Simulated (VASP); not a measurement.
BN (zinc blende) is relaxed at rising pressure, each step from the one before. Symmetry mostly holds the structure type, and other phases were not tried. The mesh follows the cell, and a change of mesh leaves a small step in the series.

Input:

```cif
data_BN
_chemical_formula_sum 'B1 N1'
_space_group_name_H-M_alt 'P 1'
_space_group_IT_number 1
_cell_length_a 2.55093
_cell_length_b 2.55093
_cell_length_c 2.55093
_cell_angle_alpha 60.000
_cell_angle_beta 60.000
_cell_angle_gamma 60.000
loop_
_space_group_symop_operation_xyz
  'x, y, z'
loop_
_atom_site_label
_atom_site_type_symbol
_atom_site_fract_x
_atom_site_fract_y
_atom_site_fract_z
_atom_site_occupancy
B1 B 0.00000 0.00000 0.00000 1
N1 N 0.25000 0.25000 0.25000 1
```

These are PBEsol GGA, VASP's PBE PAW potentials (set 64) (plane waves; VASP 6.6.1) values and carry that method's errors. Numerical set-up: 620 eV cut-off, 12×12×12 Γ-centred mesh, Gaussian smearing of 0.050 eV, potentials B N.

```json
[
 {"P (GPa)": "0", "V (Å³/atom)": "5.87", "H − H(0) (eV/atom)": "0.000", "space group": "F-43m", "k-mesh": "12×12×12"},
 {"P (GPa)": "5", "V (Å³/atom)": "?", "H − H(0) (eV/atom)": "?", "space group": "F-43m", "k-mesh": "13×13×13"},
 {"P (GPa)": "10", "V (Å³/atom)": "5.72", "H − H(0) (eV/atom)": "0.362", "space group": "F-43m", "k-mesh": "13×13×13"},
 {"P (GPa)": "20", "V (Å³/atom)": "?", "H − H(0) (eV/atom)": "?", "space group": "F-43m", "k-mesh": "13×13×13"}
]
```

Question: What belongs in the gaps?

Answer: 
- 20, V (Å³/atom): 5.59
- 20, H − H(0) (eV/atom): 0.715
- 5, V (Å³/atom): 5.79
- 5, H − H(0) (eV/atom): 0.182

Pressures at which the relaxation failed are left out.

The compound is BN in the zinc blende structure.
